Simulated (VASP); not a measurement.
Computed with PBEsol GGA, VASP's PBE PAW potentials (set 64) (plane waves; VASP 6.6.1).

The input files of a VASP run:

### INCAR
```
LASPH  =  T   ! aspherical one-centre terms
LORBIT  =  11   ! lm-projected
SYSTEM  =  Sn
LWAVE  =  T
LREAL  =  F   ! projection in real space or not
LMAXMIX  =  4   ! l cut-off of mixed one-centre charges
ISMEAR  =  0   ! Gaussian
EDIFF  =  1E-6   ! SCF stop (eV)
SIGMA  =  0.05   ! width (eV)
ENCUT  =  400
PREC  =  Accurate
ALGO  =  Normal   ! blocked Davidson
ISIF  =  2   ! forces and stress, cell fixed
GGA  =  PS
NELM  =  100   ! most electronic steps
LCHARG  =  F
```

### KPOINTS_OPT
```
k-points along high-symmetry lines
15
Line-mode
Reciprocal
  0.000000   0.000000   0.000000 ! GAMMA
  0.500000   0.500000   0.000000 ! S

  0.000000   0.000000   0.000000 ! GAMMA
  0.000000   0.000000   0.500000 ! Z

  0.000000   0.000000   0.000000 ! GAMMA
  0.500000   0.000000   0.000000 ! X

  0.000000   0.000000   0.000000 ! GAMMA
  0.000000   0.500000   0.000000 ! Y

  0.000000   0.000000   0.000000 ! GAMMA
  0.500000   0.000000   0.500000 ! U

  0.000000   0.000000   0.000000 ! GAMMA
  0.000000   0.500000   0.500000 ! T

  0.500000   0.500000   0.000000 ! S
  0.500000   0.500000   0.500000 ! R

  0.000000   0.000000   0.500000 ! Z
  0.500000   0.500000   0.500000 ! R
```

POSCAR:
```
Sn
1
    4.7909809821     0.0000000000     0.0000000000
    0.0000000000     4.6970401786     0.0000000000
    0.0000000000     0.0000000000     6.3185101877
Sn
4
Direct
  0.0000000000   0.0000000000   0.0017850712
  0.5000000000   0.0000000000   0.2482149288
  0.5000000000   0.5000000000   0.5017850712
  0.0000000000   0.5000000000   0.7482149288
```

### KPOINTS
```
K-points
0
G
5 5 4
```

POTCAR, in this order: Sn_d (PBE.64 set). Program: vasp_std.

What VASP printed:

### OSZICAR
```
       N       E                     dE             d eps       ncg     rms          rms(c)
DAV:   1     0.506864671683E+03    0.50686E+03   -0.25268E+04  1790   0.210E+03
DAV:   2     0.474657443623E+02   -0.45940E+03   -0.45549E+03  1790   0.531E+02
DAV:   3    -0.145816910678E+02   -0.62047E+02   -0.61553E+02  2108   0.191E+02
DAV:   4    -0.169713836685E+02   -0.23897E+01   -0.23852E+01  1974   0.437E+01
DAV:   5    -0.170527965385E+02   -0.81413E-01   -0.81408E-01  2734   0.754E+00    0.434E+00
DAV:   6    -0.169224931251E+02    0.13030E+00   -0.85810E-02  2276   0.335E+00    0.250E+00
DAV:   7    -0.168580412024E+02    0.64452E-01   -0.12665E-01  1934   0.320E+00    0.239E-01
DAV:   8    -0.168601574982E+02   -0.21163E-02   -0.17094E-02  2031   0.146E+00    0.901E-02
DAV:   9    -0.168607033605E+02   -0.54586E-03   -0.89178E-04  2519   0.204E-01    0.382E-02
DAV:  10    -0.168607355030E+02   -0.32142E-04   -0.78052E-05  2238   0.483E-02    0.719E-03
DAV:  11    -0.168607395115E+02   -0.40085E-05   -0.66965E-06  1725   0.178E-02    0.282E-03
DAV:  12    -0.168607404208E+02   -0.90936E-06   -0.21949E-06  1452   0.833E-03
   1 F= -.16860740E+02 E0= -.16860512E+02  d E =-.457211E-03
       N       E                     dE             ncg
       N       E                     dE             ncg
       N       E                     dE             ncg
       N       E                     dE             ncg
       N       E                     dE             ncg
```

File OUTCAR:
```
------------------------ aborting loop because EDIFF is reached ----------------------------------------
  FORCE on cell =-STRESS in cart. coord.  units (eV):
  Direction    XX          YY          ZZ          XY          YZ          ZX
  --------------------------------------------------------------------------------------
  Total       -1.4209390     -0.4660804     -0.0212059      0.0000000      0.0000000      0.0000000
  in kB      -16.0111530     -5.2517976     -0.2389483      0.0000000      0.0000000      0.0000000
  external PRESSURE =      -7.1672997 kB  Pullay stress =       0.0000000 kB
  volume of cell :      142.19
      direct lattice vectors                 reciprocal lattice vectors
     4.790980982  0.000000000  0.000000000     0.208725521  0.000000000  0.000000000
     0.000000000  4.697040179  0.000000000     0.000000000  0.212900031  0.000000000
     0.000000000  0.000000000  6.318510188     0.000000000  0.000000000  0.158265156
 POSITION                                       TOTAL-FORCE (eV/Angst)
 -----------------------------------------------------------------------------------
      0.00000      0.00000      0.01128        -0.000000      0.000000      0.003759
      2.39549      0.00000      1.56835         0.000000     -0.000000     -0.003759
      2.39549      2.34852      3.17053        -0.000000      0.000000      0.003759
      0.00000      2.34852      4.72760         0.000000      0.000000     -0.003759
 -----------------------------------------------------------------------------------
    total drift:                                0.000000     -0.000000     -0.000000
  FREE ENERGIE OF THE ION-ELECTRON SYSTEM (eV)
  ---------------------------------------------------
  free  energy   TOTEN  =       -16.8607404208 eV

  energy  without entropy=      -16.8602832101  energy(sigma->0) =      -16.86051182

 total charge

# of ion       s       p       d       tot
------------------------------------------
    1        1.169   1.170   9.966  12.304
    2        1.169   1.170   9.966  12.304
    3        1.169   1.170   9.966  12.304
    4        1.169   1.170   9.966  12.304
--------------------------------------------------
tot          4.675   4.680  39.862  49.218
```
(Selected blocks of OUTCAR.)

The compound is Sn in the diamond structure, grey tin, stable below 13 °C. This periodic cell (Imma) models a (001) film with a held 2 % longer than b. Both are longer than the 4.588 Å of the cubic starting structure, and c is shorter than its 6.489 Å.
